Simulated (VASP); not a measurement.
**AlN: polarisation along the polar distortion**

Wanted: polarisation and energy of AlN along a straight path from a centred structure to the polar one.

Main program and level: VASP 6.6.1; r2SCAN; plane waves and PAW (Al, N), in the first sound run; inputs show where later runs differ.

## 1. Set-up

The structure is hexagonal, space group P6_3mc (No. 186). The conventional cell has a = 3.112 Å, b = 3.112 Å, c = 4.982 Å, α = 90.00°, β = 90.00°, γ = 120.00°. Nearest to Al lie 4 N at 1.89 to 1.90 Å. Nearest to N lie 4 Al at 1.89 to 1.90 Å. Farther neighbours and most contacts between anions are not listed.

## 2. Relax the crystal, r2SCAN

The polar end is relaxed first.

Level: r2SCAN; plane waves and PAW (Al, N).

INCAR reads:

```
SYSTEM = AlN
PREC = Accurate
ENCUT = 520
EDIFF = 1E-07
NELM = 120
ISMEAR = 0
SIGMA = 0.02
LREAL = .FALSE.
ALGO = Normal
METAGGA = R2SCAN
LASPH = .TRUE.
NBANDS = 14
LORBIT = 11
LWAVE = .FALSE.
LCHARG = .FALSE.
KPAR = 8
IBRION = 2
NSW = 80
ISIF = 3
EDIFFG = -0.005
POTIM = 0.4
```

POSCAR reads:

```
AlN
1.0
    3.1120000000      0.0000000000      0.0000000000
   -1.5560000000      2.6950710570      0.0000000000
    0.0000000000      0.0000000000      4.9820000000
Al N
2 2
Direct
    0.3333333333      0.6666666667      0.0000000000
    0.6666666667      0.3333333333      0.5000000000
    0.3333333333      0.6666666667      0.3820000000
    0.6666666667      0.3333333333      0.8820000000
```

KPOINTS reads:

```
Automatic mesh
0
Gamma
10 10 6
0 0 0
```

The projector-augmented-wave data sets are Al and N (PBE family, release 64).

Started as:

```sh
$ mpirun -np 8 vasp_std
```

What it wrote:

```text
[banner, memory and clock lines left out]
running    8 mpi-ranks, on    1 nodes
[...]
|                                                                             |
|           W    W    AA    RRRRR   N    N  II  N    N   GGGG   !!!           |
|           W    W   A  A   R    R  NN   N  II  NN   N  G    G  !!!           |
|           W    W  A    A  R    R  N N  N  II  N N  N  G       !!!           |
|           W WW W  AAAAAA  RRRRR   N  N N  II  N  N N  G  GGG   !            |
|           WW  WW  A    A  R   R   N   NN  II  N   NN  G    G                |
|           W    W  A    A  R    R  N    N  II  N    N   GGGG   !!!           |
|                                                                             |
|     For optimal performance we recommend to set                             |
|       NCORE = 2 up to number-of-cores-per-socket                            |
|     NCORE specifies how many cores store one orbital (NPAR=cpu/NCORE).      |
|     This setting can greatly improve the performance of VASP for DFT.       |
[...]
entering main loop
       N       E                     dE             d eps       ncg     rms          rms(c)
DAV:   1     0.372805779798E+02    0.37281E+02   -0.78019E+03  1568   0.106E+03
DAV:   2    -0.429659590089E+02   -0.80247E+02   -0.72728E+02  2170   0.212E+02
DAV:   3    -0.470767451862E+02   -0.41108E+01   -0.40905E+01  2066   0.504E+01
DAV:   4    -0.471070866696E+02   -0.30341E-01   -0.30337E-01  1832   0.496E+00
[...]
DAV:  14    -0.384556080086E+02    0.11642E-05   -0.20916E-07  1670   0.407E-03    0.174E-03
DAV:  15    -0.384556081183E+02   -0.10965E-06   -0.31246E-08  1300   0.143E-03    0.384E-04
DAV:  16    -0.384556081480E+02   -0.29733E-07   -0.25319E-09  1048   0.675E-04
   1 F= -.38455608E+02 E0= -.38455608E+02  d E =-.384556E+02
[... from here on, the cycles between the ionic steps are left out ...]
   2 F= -.38456162E+02 E0= -.38456162E+02  d E =-.554165E-03
   3 F= -.38456559E+02 E0= -.38456559E+02  d E =-.950764E-03
   4 F= -.38456558E+02 E0= -.38456558E+02  d E =-.950038E-03
   5 F= -.38456566E+02 E0= -.38456566E+02  d E =-.778692E-05
 trial-energy change:   -0.000008  1 .order   -0.000007   -0.000010   -0.000005
 step:   1.4665(harm=  1.9178)  dis= 0.00040  next Energy=   -38.456568 (dE=-0.934E-05)
 reached required accuracy - stopping structural energy minimisation
```

Wall time 77 s (8 MPI ranks of AMD EPYC 7R43, shared host); peak memory 1.4 GiB; 10 min of CPU time.

The logs omit lines about the potential files and the build; timing stands in the text.

OUTCAR, selected parts (step 2):

```text
  Total       -0.0049848     -0.0049848      0.0134962      0.0000000      0.0000000     -0.0000000
  in kB       -0.1922750     -0.1922750      0.5205783      0.0000000      0.0000000     -0.0000000
  external PRESSURE =       0.0453428 kB  Pullay stress =       0.0000000 kB

 POSITION                                       TOTAL-FORCE (eV/Angst)
 -----------------------------------------------------------------------------------
     -0.00000      1.79282      0.00059        -0.000000     -0.000000      0.002655
      1.55263      0.89641      2.48761        -0.000000      0.000000      0.002655
     -0.00000      1.79282      1.89949         0.000000      0.000000     -0.002655
      1.55263      0.89641      4.38650         0.000000     -0.000000     -0.002655
 -----------------------------------------------------------------------------------
    total drift:                               -0.000000     -0.000000     -0.018472

  FREE ENERGIE OF THE ION-ELECTRON SYSTEM (eV)
  ---------------------------------------------------
  free  energy   TOTEN  =       -38.4565659732 eV

  energy  without entropy=      -38.4565659732  energy(sigma->0) =      -38.45656597

 reached required accuracy - stopping structural energy minimisation

[... 3 further parts left out ...]
[key lines of the parts left out:]
E-fermi :   6.0219
```

Numbers from this step:

```
energy(sigma→0) of the program : -38.4566 eV
stress, compression positive   : xx, yy, zz -0.02, -0.02, 0.05 GPa
volume                         : 41.537 Å³
ionic steps                    : 5
```

## 3. Berry phase, r2SCAN

The centred structure lies half way between the polar one and its mirror or inverted image (space group 194 within 0.02 Å; largest move 0.30 Å). One point of the path in full, at 0.6 of the distortion.

Level: r2SCAN; plane waves and PAW (Al, N).

INCAR reads:

```
SYSTEM = AlN
PREC = Accurate
ENCUT = 520
EDIFF = 1E-07
NELM = 100
ISMEAR = 0
SIGMA = 0.02
LREAL = .FALSE.
ALGO = Normal
METAGGA = R2SCAN
LASPH = .TRUE.
NBANDS = 14
LWAVE = .FALSE.
LCHARG = .FALSE.
LCALCPOL = .TRUE.
DIPOL = 0.123 0.137 0.119
ISIF = 2
```

POSCAR reads:

```
AlN
1.0
    3.1052587132      0.0000000000      0.0000000000
   -1.5526293566      2.6892329313      0.0000000000
    0.0000000000      0.0000000000      4.9740289519
Al N
2 2
Direct
    0.3333333330      0.6666666670      0.9760712390
    0.6666666670      0.3333333330      0.4760712390
    0.3333333330      0.6666666670      0.4051287610
    0.6666666670      0.3333333330      0.9051287610
```

KPOINTS reads:

```
Automatic mesh
0
Gamma
11 11 8
0 0 0
```

Started as:

```sh
$ mpirun -np 2 vasp_std
```

What it wrote:

```text
[banner, memory and clock lines left out]
running    2 mpi-ranks, on    1 nodes
[...]
[... a notice as in an earlier step ...]

 LDA part: xc-table for (None), standard interpolation
 POSCAR, INCAR and KPOINTS ok, starting setup
[...]
entering main loop
       N       E                     dE             d eps       ncg     rms          rms(c)
DAV:   1     0.372648934074E+02    0.37265E+02   -0.77836E+03  2240   0.106E+03
DAV:   2    -0.427924201058E+02   -0.80057E+02   -0.73424E+02  3176   0.213E+02
DAV:   3    -0.468143674592E+02   -0.40219E+01   -0.40076E+01  2996   0.500E+01
DAV:   4    -0.468432306550E+02   -0.28863E-01   -0.28860E-01  2486   0.490E+00
[...]
DAV:  14    -0.379936066709E+02    0.73965E-06   -0.35155E-08  1654   0.182E-03    0.105E-03
DAV:  15    -0.379936068702E+02   -0.19935E-06   -0.13208E-08  1768   0.114E-03    0.221E-04
DAV:  16    -0.379936068476E+02    0.22595E-07   -0.17390E-09  1462   0.497E-04
 p_tot=( -0.271E+01 -0.589E+01  0.267E+01 )
   1 F= -.37993607E+02 E0= -.37993607E+02  d E =-.179468E-34
```

It took 2.7 min on 2 MPI ranks; peak memory 0.35 GiB.

From OUTCAR (step 3):

```text
  Total        2.7298923      2.7298923     -2.8244637      0.0000000     -0.0000000      0.0000000
  in kB      105.2983534    105.2983535   -108.9461918      0.0000000     -0.0000000      0.0000000
  external PRESSURE =      33.8835050 kB  Pullay stress =       0.0000000 kB

 POSITION                                       TOTAL-FORCE (eV/Angst)
 -----------------------------------------------------------------------------------
     -0.00000      1.79282      4.85501         0.000000     -0.000000      1.463641
      1.55263      0.89641      2.36799        -0.000000      0.000000      1.463641
     -0.00000      1.79282      2.01512         0.000000      0.000000     -1.463641
      1.55263      0.89641      4.50214        -0.000000     -0.000000     -1.463641
 -----------------------------------------------------------------------------------
    total drift:                               -0.000001      0.000000      0.000424

  FREE ENERGIE OF THE ION-ELECTRON SYSTEM (eV)
  ---------------------------------------------------
  free  energy   TOTEN  =       -37.9936068476 eV

  energy  without entropy=      -37.9936068476  energy(sigma->0) =      -37.99360685

[... 3 further parts left out ...]
[key lines of the parts left out:]
E-fermi :   6.8337
```

Numbers from this step:

```
energy(sigma→0) of the program : -37.9936 eV
stress, compression positive   : xx, yy, zz 10.53, 10.53, -10.89 GPa
```

The run ends at a pressure of 3.39 GPa, with forces up to 1.5 eV/Å.

## 4. The table

The other members went through these steps as far as the tables show, at the cell of the polar end; 10 runs are not shown. The session took 1.1 core hours (wall time by ranks) on a shared machine.

The Berry phase fixes the polarisation only up to a quantum, here 192 µC/cm², so branches are joined from point to point; the sign is set positive along the polar axis, and energies count from the end point of the series.

```tsv
fraction of the polar distortion	polarisation, branches joined (µC/cm²)	energy above the polar end (meV/f.u.)	gap on the mesh (eV)
0	0.00	562.95	3.34
0.10	14.61	551.78	3.37
0.20	29.10	518.84	3.45
0.30	43.39	?	3.58
0.40	57.40	397.32	3.74
0.50	71.07	317.06	3.93
0.60	84.39	231.37	4.13
0.70	97.37	147.36	4.34
0.80	110.06	73.72	4.54
0.90	122.49	20.69	4.74
1	134.68	0.00	4.93
```

## 5. A double well from the known rows

Fitting a parabola to the 10 known rows (u: square of the distortion) gives E = 559.7 u² − 1123 u + 562.9 in meV/f.u.; the residuals are 0.12 meV/f.u. r.m.s.

At u = 0.09 this predicts 466.36 meV/f.u.

## 6. Prediction against calculation

The calculation gives 466.18 meV/f.u., so the prediction is 0.18 meV/f.u. too high, within twice the residual of the fit.

## 7. What came out

```
polarisation at the last point  : 134.7 µC/cm²
energy of the centred structure : 563 meV/f.u.
highest point of the path       : 563 meV/f.u.
error of the predicted energy   : 0.18 meV/f.u.
```

The largest step between points is 14.6 µC/cm², well under half the quantum, so the joining is safe. The polarisation departs from a straight line by up to 3.7 µC/cm². The smallest gap on the mesh along the path is 3.34 eV. The value belongs to this centred reference; where a crystal has several, another path can give another value. A straight path at a fixed cell bounds the barrier of uniform switching from above; where films switch at all, they do so at domain walls.

[Lines on the potential files, build, host, timing and source positions are cut from VASP's logs without a mark.]

[Logs are printed without paths, hosts, clocks, repeated set-up lines and the standing remarks that a program may print on its own settings, such as how far it seeks lower states.]

[Hosts, paths, dates, database ids (printed as entryN), source tags and the programs' standing remarks are cut or masked in the printed files.]

[In band tables of VASP the shares of atoms and orbitals are scaled to a sum of 1 inside the atoms' spheres.]
